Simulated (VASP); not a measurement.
Wanted: the native input for a VASP 6.6.1 run.

```
Task                   : single point
Functional             : optB86b-vdW
Potentials or basis    : VASP PAW PBE potentials, release 64 (Ni, C)
Cutoff                 : 520 eV
k mesh                 : 12 × 12 × 1
Occupations            : fermi-dirac, width 0.05 eV
Spin                   : collinear spin, ferromagnetic start
Starting moments       : [1.0, 1.0, 1.0, 1.0, 1.0, 0.0, 0.0] μB
Further INCAR settings : ALGO = Fast; EDIFF = 1e-06; NBANDS = 42
```

The structure of Ni5C2 lies in POSCAR:

```
Ni5C2
1.0
    2.4920000000      0.0000000000      0.0000000000
   -1.2460000000      2.1581353062      0.0000000000
    0.0000000000      0.0000000000     24.9360000000
Ni C
5 2
Direct
    0.0000000000      0.0000000000      0.2606673083
    0.3333333333      0.6666666667      0.3422361245
    0.6666666667      0.3333333333      0.4238049406
    0.0000000000      0.0000000000      0.5053737568
    0.3333333333      0.6666666667      0.5869425730
    0.3333333333      0.6666666667      0.7393326917
    0.6666666667      0.3333333333      0.7393326917
```

The cell was built by a generator and needn't be a form met in nature.

The input as run:

INCAR

```
AGGAC    = 0.0          
ALGO     = Fast           # electronic algorithm
EDIFF    = 1E-6           # SCF threshold, eV
ENCUT    = 520            # plane-wave cutoff, eV
GGA      = MK             # functional
ISIF     = 2              # what is computed and relaxed
ISMEAR   = -1             # smearing method
ISPIN    = 2              # spin polarisation
LASPH    = True           # aspherical terms in the spheres
LCHARG   = False          # write CHGCAR
LMAXMIX  = 4              # l up to which the mixer works
LORBIT   = 11             # projections on sites
LREAL    = False          # projectors in reciprocal space
LUSE_VDW = True         
LWAVE    = False          # write WAVECAR
MAGMOM   = 1 1 1 1 1 0 0  # initial moments
NBANDS   = 42             # bands
NELM     = 150            # most SCF steps
PARAM1   = 0.1234       
PARAM2   = 1.0          
PREC     = Accurate       # precision mode
SIGMA    = 0.05           # smearing width, eV
```

KPOINTS

```
k-points
0
Gamma
  12 12 1
```

Potentials or basis: VASP PAW PBE potentials, release 64 (Ni, C).

The run is started by

```sh
$ cat potpaw_PBE.64/Ni/POTCAR potpaw_PBE.64/C/POTCAR > POTCAR
$ mpirun -np 1 vasp_std > vasp.out
```

Results of the run:

The largest force is 0.329 eV/Å, the band gap on the k mesh is none (metal or under the smearing width) and the net moment is 3.31 μB per cell. The site moments are Ni +0.67, +0.69, +0.66; C -0.00, +0.00 μB and the valence electrons inside the program's atomic spheres are Ni 9.18, 9.31; C 2.61.

Caveat: the PAW data sets were made with another functional, which shifts forces and pressure a little.

Wall time 23 min on 1 thread of Intel(R) Xeon(R) Platinum 8259CL CPU @ 2.50GHz (Skylake/Cascade Lake) (shared host), peak memory 0.79 GiB.
